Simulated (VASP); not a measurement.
A convergence study with VASP on V (space group Im-3m): a few settings are varied, all else stays as given below, so the limit is that of these other settings.

```yaml
crystal:
  lattice:
    - [-1.50743, 1.50743, 1.50743]
    - [1.50743, -1.50743, 1.50743]
    - [1.50743, 1.50743, -1.50743]
  atoms:
    - { symbol: V, position: [0.00000, 0.00000, 0.00000] }
```

Calculation: PBE GGA, VASP's PBE PAW potentials (set 64) (plane waves; VASP 6.6.1). The last row used: 300 eV cut-off, 15×15×15 Γ-centred mesh, Gaussian smearing of 0.10 eV, potentials V_sv.

```csv
setting,E (eV/atom),pressure (GPa),irreducible k-points
EDIFF = 1E-01,-9.0044,15.18,120
EDIFF = 1E-02,-8.9966,-5.03,120
EDIFF = 1E-03,-8.9966,-4.28,120
EDIFF = 1E-04,-8.9966,-4.28,120
EDIFF = 1E-05,-8.9966,…,120
EDIFF = 1E-06,-8.9966,…,120
EDIFF = 1E-07,-8.9966,-3.67,120
EDIFF = 1E-08,-8.9966,-3.67,120
EDIFF = 1E-10,-8.9966,-3.67,120
```

Task: What belongs in the gaps?

Result: 
- EDIFF = 1E-06, pressure (GPa): -3.66
- EDIFF = 1E-05, pressure (GPa): -3.68

Left out are rungs that failed or repeat a setting and relaxations that didn't move; long series are thinned to 24 rows.

The structure is a typed V crystal (space group no. 229). The cell was not relaxed at this level. The run is not spin-polarised, so no magnetic state was tried.
